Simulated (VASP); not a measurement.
Calculation: PBEsol GGA, VASP's PBE PAW potentials (set 64) (plane waves; VASP).

A VASP calculation is set up with these files.

INCAR:
```
ALGO = Normal
EDIFF = 1E-6
EDIFFG = -0.01
ENCUT = 400
GGA = PS
IBRION = 2
ISIF = 3
ISMEAR = 0
LASPH = T
LCHARG = F
LMAXMIX = 4
LREAL = F
LWAVE = F
NELM = 100
NSW = 60
PREC = Accurate
SIGMA = 0.05
SYSTEM = TlBi
```

### KPOINTS
```
Automatic mesh
0
Gamma
6 6 3
0 0 0
```

### POSCAR
```
TlBi
1
    4.7846900000     0.0000000000     0.0000000000
   -2.3923450000     4.1436630000     0.0000000000
    0.0000000000     0.0000000000     7.8143100000
Tl Bi
2 2
Direct
  0.3333330000   0.6666670000   0.0000000000
  0.6666670000   0.3333330000   0.5000000000
  0.3333330000   0.6666670000   0.3750000000
  0.6666670000   0.3333330000   0.8750000000
```

POTCAR, in this order: Tl_d Bi_d (PBE.64 set). Program: vasp_std.

What VASP printed:

### OSZICAR
```
       N       E                     dE             d eps       ncg     rms          rms(c)
DAV:   1     0.477489912481E+03    0.47749E+03   -0.25913E+04   933   0.150E+03
DAV:   2     0.270889611287E+02   -0.45040E+03   -0.44357E+03   949   0.420E+02
DAV:   3    -0.116977952418E+02   -0.38787E+02   -0.38474E+02  1105   0.144E+02
DAV:   4    -0.128965789931E+02   -0.11988E+01   -0.11974E+01   998   0.270E+01
DAV:   5    -0.129484479465E+02   -0.51869E-01   -0.51867E-01  1356   0.525E+00    0.635E+00
DAV:   6    -0.128096673743E+02    0.13878E+00   -0.25959E-01  1058   0.362E+00    0.412E+00
DAV:   7    -0.127859813389E+02    0.23686E-01   -0.19316E-01  1017   0.309E+00    0.797E-01
DAV:   8    -0.127834078836E+02    0.25735E-02   -0.42545E-02   989   0.133E+00    0.134E-01
DAV:   9    -0.127838405435E+02   -0.43266E-03   -0.21135E-03  1058   0.258E-01    0.605E-02
DAV:  10    -0.127841620115E+02   -0.32147E-03   -0.43189E-04  1053   0.117E-01    0.285E-02
DAV:  11    -0.127841819533E+02   -0.19942E-04   -0.10004E-04  1071   0.728E-02    0.144E-02
DAV:  12    -0.127841900978E+02   -0.81446E-05   -0.17071E-05   846   0.217E-02    0.348E-03
DAV:  13    -0.127841911392E+02   -0.10414E-05   -0.27435E-06   818   0.985E-03    0.202E-03
DAV:  14    -0.127841911184E+02    0.20763E-07   -0.36607E-07   619   0.550E-03
   1 F= -.12784191E+02 E0= -.12783524E+02  d E =-.127842E+02
       N       E                     dE             d eps       ncg     rms          rms(c)
DAV:   1    -0.141251232621E+02   -0.13409E+01   -0.33691E+01  1050   0.624E+01    0.628E+00
DAV:   2    -0.130077312018E+02    0.11174E+01   -0.23440E+00  1050   0.152E+01    0.234E+00
DAV:   3    -0.128094437273E+02    0.19829E+00   -0.71618E-01  1060   0.811E+00    0.143E+00
DAV:   4    -0.128082831948E+02    0.11605E-02   -0.60907E-02   934   0.131E+00    0.273E-01
DAV:   5    -0.128057344331E+02    0.25488E-02   -0.18224E-02  1160   0.112E+00    0.115E-01
DAV:   6    -0.128057641233E+02   -0.29690E-04   -0.13401E-03  1059   0.301E-01    0.693E-02
DAV:   7    -0.128057243368E+02    0.39786E-04   -0.14294E-04  1147   0.122E-01    0.153E-02
DAV:   8    -0.128057270395E+02   -0.27026E-05   -0.25160E-05   958   0.330E-02    0.425E-03
DAV:   9    -0.128057287979E+02   -0.17585E-05   -0.42622E-06   881   0.124E-02    0.231E-03
DAV:  10    -0.128057291973E+02   -0.39935E-06   -0.32214E-07   621   0.372E-03
   2 F= -.12805729E+02 E0= -.12805086E+02  d E =-.215381E-01
       N       E                     dE             d eps       ncg     rms          rms(c)
DAV:   1    -0.128549615776E+02   -0.49233E-01   -0.11676E+00  1051   0.110E+01    0.118E+00
DAV:   2    -0.128136030988E+02    0.41358E-01   -0.92128E-02  1051   0.300E+00    0.434E-01
DAV:   3    -0.128069195730E+02    0.66835E-02   -0.26667E-02  1060   0.158E+00    0.249E-01
DAV:   4    -0.128070326103E+02   -0.11304E-03   -0.29147E-03   926   0.276E-01    0.806E-02
DAV:   5    -0.128068915096E+02    0.14110E-03   -0.81094E-04  1024   0.231E-01    0.285E-02
DAV:   6    -0.128069017815E+02   -0.10272E-04   -0.62092E-05  1095   0.580E-02    0.148E-02
DAV:   7    -0.128069012748E+02    0.50666E-06   -0.95408E-06  1169   0.264E-02
   3 F= -.12806901E+02 E0= -.12806255E+02  d E =-.227102E-01
       N       E                     dE             d eps       ncg     rms          rms(c)
DAV:   1    -0.128072470568E+02   -0.34528E-03   -0.84935E-03  1051   0.948E-01    0.101E-01
DAV:   2    -0.128069471209E+02    0.29994E-03   -0.66436E-04  1051   0.256E-01    0.374E-02
DAV:   3    -0.128068967692E+02    0.50352E-04   -0.19618E-04  1060   0.136E-01    0.216E-02
DAV:   4    -0.128068936235E+02    0.31457E-05   -0.20764E-05   822   0.234E-02    0.693E-03
DAV:   5    -0.128068931928E+02    0.43070E-06   -0.54892E-06   802   0.181E-02
   4 F= -.12806893E+02 E0= -.12806247E+02  d E =-.227021E-01
       N       E                     dE             d eps       ncg     rms          rms(c)
DAV:   1    -0.128074254532E+02   -0.53183E-03   -0.12999E-01  1050   0.191E+00    0.984E-02
DAV:   2    -0.128074200724E+02    0.53808E-05   -0.40411E-03  1352   0.598E-01    0.569E-02
DAV:   3    -0.128072649236E+02    0.15515E-03   -0.41520E-04  1141   0.175E-01    0.115E-02
DAV:   4    -0.128072712908E+02   -0.63672E-05   -0.85581E-05   956   0.706E-02    0.544E-03
DAV:   5    -0.128072715689E+02   -0.27817E-06   -0.28052E-06   821   0.130E-02
   5 F= -.12807272E+02 E0= -.12806665E+02  d E =-.378376E-03
       N       E                     dE             d eps       ncg     rms          rms(c)
DAV:   1    -0.128092459976E+02   -0.19747E-02   -0.11666E+00  1049   0.571E+00    0.295E-01
DAV:   2    -0.128091682193E+02    0.77778E-04   -0.36135E-02  1351   0.169E+00    0.171E-01
DAV:   3    -0.128077544164E+02    0.14138E-02   -0.37198E-03  1142   0.494E-01    0.337E-02
DAV:   4    -0.128078060655E+02   -0.51649E-04   -0.72464E-04  1019   0.203E-01    0.161E-02
DAV:   5    -0.128078070528E+02   -0.98731E-06   -0.25125E-05  1235   0.384E-02    0.683E-03
DAV:   6    -0.128078075498E+02   -0.49703E-06   -0.16255E-06   624   0.112E-02
   6 F= -.12807808E+02 E0= -.12807243E+02  d E =-.914357E-03
       N       E                     dE             d eps       ncg     rms          rms(c)
DAV:   1    -0.128078245433E+02   -0.17491E-04   -0.10164E-02  1048   0.534E-01    0.273E-02
DAV:   2    -0.128078230826E+02    0.14607E-05   -0.30806E-04  1334   0.167E-01    0.158E-02
DAV:   3    -0.128078109072E+02    0.12175E-04   -0.33723E-05  1134   0.504E-02    0.315E-03
DAV:   4    -0.128078115196E+02   -0.61240E-06   -0.71377E-06   939   0.207E-02
   7 F= -.12807812E+02 E0= -.12807247E+02  d E =-.918327E-03
       N       E                     dE             d eps       ncg     rms          rms(c)
DAV:   1    -0.128107040064E+02   -0.28931E-02   -0.98511E-02   983   0.216E+00    0.243E-01
DAV:   2    -0.128086858584E+02    0.20181E-02   -0.47440E-03  1058   0.642E-01    0.135E-01
DAV:   3    -0.128078174500E+02    0.86841E-03   -0.23688E-03  1139   0.441E-01    0.418E-02
DAV:   4    -0.128078405972E+02   -0.23147E-04   -0.42954E-04   964   0.178E-01    0.115E-02
DAV:   5    -0.128078403612E+02    0.23599E-06   -0.17490E-05  1399   0.297E-02    0.506E-03
DAV:   6    -0.128078405810E+02   -0.21980E-06   -0.13211E-06   576   0.116E-02
   8 F= -.12807841E+02 E0= -.12807286E+02  d E =-.290614E-04
       N       E                     dE             d eps       ncg     rms          rms(c)
DAV:   1    -0.128083528034E+02   -0.51244E-03   -0.16619E-02   983   0.889E-01    0.100E-01
DAV:   2    -0.128080145291E+02    0.33827E-03   -0.81043E-04  1051   0.279E-01    0.555E-02
DAV:   3    -0.128078683097E+02    0.14622E-03   -0.40402E-04  1161   0.177E-01    0.174E-02
DAV:   4    -0.128078694388E+02   -0.11292E-05   -0.68105E-05   963   0.699E-02    0.473E-03
DAV:   5    -0.128078689402E+02    0.49864E-06   -0.25822E-06   745   0.133E-02
   9 F= -.12807869E+02 E0= -.12807311E+02  d E =-.574206E-04
```

### OUTCAR
```
------------------------ aborting loop because EDIFF is reached ----------------------------------------
  FORCE on cell =-STRESS in cart. coord.  units (eV):
  Direction    XX          YY          ZZ          XY          YZ          ZX
  --------------------------------------------------------------------------------------
  Total        0.0053408      0.0053408      0.0068368      0.0000000     -0.0000000      0.0000000
  in kB        0.0532903      0.0532903      0.0682181      0.0000000     -0.0000000      0.0000000
  external PRESSURE =       0.0582662 kB  Pullay stress =       0.0000000 kB
  volume of cell :      160.57
      direct lattice vectors                 reciprocal lattice vectors
     4.850342455  0.000000000  0.000000000     0.206171009  0.119032890 -0.000000000
    -2.425171227  4.200519690 -0.000000000     0.000000000  0.238065781 -0.000000000
     0.000000000  0.000000000  7.881162486    -0.000000000  0.000000000  0.126884835
 POSITION                                       TOTAL-FORCE (eV/Angst)
 -----------------------------------------------------------------------------------
     -0.00000      2.80035      7.86901        -0.000000      0.000000     -0.000111
      2.42517      1.40017      3.92843         0.000000     -0.000000     -0.000111
     -0.00000      2.80035      2.96758         0.000000     -0.000000      0.000111
      2.42517      1.40017      6.90817        -0.000000      0.000000      0.000111
 -----------------------------------------------------------------------------------
    total drift:                               -0.003189      0.001842     -0.001407
  FREE ENERGIE OF THE ION-ELECTRON SYSTEM (eV)
  ---------------------------------------------------
  free  energy   TOTEN  =       -12.8078689402 eV

  energy  without entropy=      -12.8067521787  energy(sigma->0) =      -12.80731056

 reached required accuracy - stopping structural energy minimisation
```
(Selected blocks of OUTCAR.)

File CONTCAR:
```
TlBi
   1.00000000000000
     4.8503424549282368    0.0000000000000000    0.0000000000000000
    -2.4251712274641184    4.2005196901086874   -0.0000000000000000
     0.0000000000000000    0.0000000000000000    7.8811624856616129
  Tl              Bi
     2     2
Direct
     0.3333330000000032    0.6666669999999968    0.9984584705789560
     0.6666669999999968    0.3333330000000032    0.4984584705789558
     0.3333330000000032    0.6666669999999968    0.3765415294210442
     0.6666669999999968    0.3333330000000032    0.8765415294210440
```

### OUTCAR
```
 val. band max:        3.9731607306   @ k =   0.1667   0.0000   0.0000

 cond. band min:       4.1316929544   @ k =   0.5000   0.0000   0.3333


 Fermi energy:         4.0118387095

 k-point     1 :       0.0000    0.0000    0.0000
  band No.  band energies     occupation
      1     -18.4326      2.00000
      2     -18.4326      2.00000
      3     -18.4323      2.00000
      4     -18.4323      2.00000
      5     -18.4320      2.00000
      6     -18.4306      2.00000
      7     -18.4092      2.00000
      8     -18.4092      2.00000
      9     -18.4055      2.00000
     10     -18.4055      2.00000
     11      -7.9918      2.00000
     12      -7.6798      2.00000
     13      -7.4984      2.00000
     14      -7.4984      2.00000
     15      -7.4909      2.00000
     16      -7.4740      2.00000
     17      -7.4740      2.00000
     18      -7.3792      2.00000
     19      -7.3792      2.00000
     20      -7.3670      2.00000
     21      -7.3670      2.00000
     22      -6.1951      2.00000
     23      -2.1411      2.00000
     24       0.7904      2.00000
     25       3.1591      2.00000
     26       3.2262      2.00000
     27       3.2262      2.00000
     28       4.2653      0.00000
     29       4.2826      0.00000
     30       4.2827      0.00000
     31       6.9465      0.00000
     32       6.9465      0.00000
     33       7.2434      0.00000

 k-point     2 :       0.1667    0.0000    0.0000
  band No.  band energies     occupation
      1     -18.4337      2.00000
      2     -18.4330      2.00000
      3     -18.4320      2.00000
      4     -18.4318      2.00000
      5     -18.4310      2.00000
      6     -18.4300      2.00000
      7     -18.4090      2.00000
      8     -18.4087      2.00000
      9     -18.4059      2.00000
     10     -18.4050      2.00000
     11      -8.0015      2.00000
     12      -7.8271      2.00000
     13      -7.4890      2.00000
     14      -7.4846      2.00000
     15      -7.4620      2.00000
...
```

Energy and stress use the plane-wave basis of the starting cell. Unless said otherwise, spin-orbit coupling is left out, though it shifts the bands of the heavy elements here. The printed band edges are only the highest filled and lowest empty levels on this coarse mesh, not a band gap: the 56 electrons would fill 28 bands in an insulator, but at Γ only 27 are filled, so this is a metal.

The structure was generated: TlBi was put into the wurtzite type (P6_3mc), which need not be its known phase. This run relaxes it. Symmetry was kept, so distortions that lower it aren't found.
